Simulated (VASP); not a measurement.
A cell of SnTe (rock salt) near equilibrium:

```
CELL_PARAMETERS angstrom
      0.00000     3.14254     3.14254
      3.14254     0.00000     3.14254
      3.14254     3.14254     0.00000
ATOMIC_POSITIONS crystal
  Sn 0.00000 0.00000 0.00000
  Te 0.50000 0.50000 0.50000
```

Computed with PBEsol GGA, VASP's PBE PAW potentials (set 64) (plane waves; VASP).

Unless said otherwise, spin-orbit coupling is left out, though it shifts the bands of the heavy elements here.

| run | ΔE (meV/atom) | σxx | σyy | σzz | largest shear component, with its sign (GPa) | largest force (eV/Å) | gap (eV) |
|---|---|---|---|---|---|---|---|
| as it is | 0.0 | 0.10 | 0.10 | 0.10 | 0.00 | 0.000 | 0.17 |
| after one change | 0.0 | 0.12 | 0.10 | 0.10 | 0.00 | 0.000 | 0.18 |
Stress is in GPa, positive when the cell is compressed; gaps are those on the k-mesh, and 0.00 means metallic.

**Question.** Which change was made?
A. isotropic strain of +1.5 %
B. biaxial strain of -3.0 % in the yz plane
C. biaxial strain of -1.5 % in the xz plane
D. atom 1 (Sn) moved by 0.025 Å along x

**Answer.** D, atom 1 (Sn) moved by 0.025 Å along x

The compound is SnTe in the rock salt structure, which distorts at low temperature.
